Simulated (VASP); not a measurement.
All values below come from PBE GGA, VASP's PBE PAW potentials (set 64) (plane waves; VASP).

Input for VASP

**INCAR**
```
SYSTEM = Pd, (111) planes slid
PREC = Normal
ENCUT = 400
EDIFF = 1E-5
NELM = 100
ALGO = Normal
LREAL = Auto
LASPH = .TRUE.
ISMEAR = 1
SIGMA = 0.1
GGA = PE
LMAXMIX = 4
LWAVE = .TRUE.
LCHARG = .FALSE.
NELMIN = 4
SYMPREC = 1E-4
IBRION = 2
ISIF = 2
NSW = 0
EDIFFG = -0.03
```

**POSCAR**
```
Pd, (111) planes slid
1
    2.7506450000     0.0000000000     0.0000000000
   -1.3753230000     2.3821290000     0.0000000000
   -0.5157460000    -0.2977660000    20.2130330000
Pd
9
Direct
  0.0000250000   0.0000130000   0.0001000000
  0.6944690000   0.3472350000   0.1112110000
  0.3889140000   0.6944570000   0.2223220000
  0.0833580000   0.0416790000   0.3334330000
  0.7778030000   0.3889010000   0.4445440000
  0.4722470000   0.7361240000   0.5556560000
  0.1666920000   0.0833460000   0.6667670000
  0.8611360000   0.4305680000   0.7778780000
  0.5555810000   0.7777900000   0.8889890000
```

**KPOINTS**
```
Automatic mesh
0
Gamma
14 14 2
0 0 0
```

POTCAR, in this order: Pd (PBE.64 set). Program: vasp_std.

Task: What will the output report for the number of irreducible k-points (NKPTS), largest plane-wave count, number of space-group operations, FFT grid (NGX, NGY, NGZ)?

Result: 
```
Item                                           Result
--------------------------------------  -------------
number of irreducible k-points (NKPTS)            114
largest plane-wave count                         2460
number of space-group operations                    4
FFT grid (NGX, NGY, NGZ)                14 × 14 × 100
```

The cell is a supercell, built from Pd (fcc).
